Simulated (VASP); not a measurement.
Band gaps of CsCdF₃ (space group Pm-3m) from VASP (PAW), without and with spin-orbit coupling. Semilocal levels are at their own relaxed cell, hybrids and mBJ at PBE's; 0.00 means no gap at that level. Unless said otherwise, spin-orbit coupling is left out, though it shifts the bands of the heavy elements here.

The cell of the PBEsol run:

Space group Pm-3m (No. 221); a = b = c = 4.4748 Å, α = β = γ = 90.00°

| atom | site | symmetry | x | y | z |
|---|---|---|---|---|---|
| Cs | 1a | m-3m | 0.0000 | 0.0000 | 0.0000 |
| Cd | 1b | m-3m | 0.5000 | 0.5000 | 0.5000 |
| F | 3c | 4/mm.m | 0.0000 | 0.5000 | 0.5000 |

| level | gap without SOC (eV) | gap with SOC (eV) | shift (eV) |
|---|---|---|---|
| PBEsol | 3.18 | (withheld) | (withheld) |

Some entries are withheld; supply them.

- PBEsol, gap with SOC (eV): 3.17
- PBEsol, shift (eV): -0.01

Only levels that ran to the end are used. Left out are those held back, those with too coarse a band path, GW runs whose mesh misses a band edge, hybrids' fits of cells that aren't cubic and levels without matching references; a question may draw on a part of the rest.

The structure comes from a computed database's CsCdF3 entry (Pm-3m); how it stands against other phases isn't given here. It was relaxed first. Symmetry was kept, so distortions that lower it aren't found.
